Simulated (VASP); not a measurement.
## TaS2 (space group P-3m1): computed properties

Calculation: r2SCAN meta-GGA, VASP's PBE PAW potentials (set 64) (plane waves; VASP).

```
Quantity                                                                                                   Result
----------------------------------  -----------------------------------------------------------------------------
space group                                                                                           P-3m1 (164)
cell                                a = 3.3808 Å, b = 3.3808 Å, c = 6.2008 Å, α = 90.00°, β = 90.00°, γ = 120.00°
volume per atom                                                                                    20.46 Å^3/atom
band gap (over mesh and band path)                                       none (metal, semimetal or under 0.01 eV)
band gap with spin-orbit coupling                                                                 none (metallic)
density                                                                                                6.63 g/cm³
```

TaS₂ is taken in the trigonal space group P-3m1 (No. 164), the CdI2 type structure, Pearson symbol hP3. Cell: a = b = 3.3808 Å, c = 6.2008 Å, α = β = 90.00°, γ = 120.00°. Ta on 1a is surrounded by 6 S at 2.472 Å (octahedral). S on 2d sees 3 Ta at 2.472 Å (trigonal pyramidal). (Neighbours: up to the widest gap in distance over summed covalent radii, below 1.35, at either atom; cation-cation and far metal-metal contacts left out.)

Unless said otherwise, spin-orbit coupling is left out, though it shifts the bands of the heavy elements here.

The structure comes from a computed database's TaS2 entry (P-3m1); how it stands against other phases isn't given here. It was relaxed first. Symmetry was kept, so distortions that lower it aren't found. The electron count is odd and the run is not spin-polarised, which forces a metal.
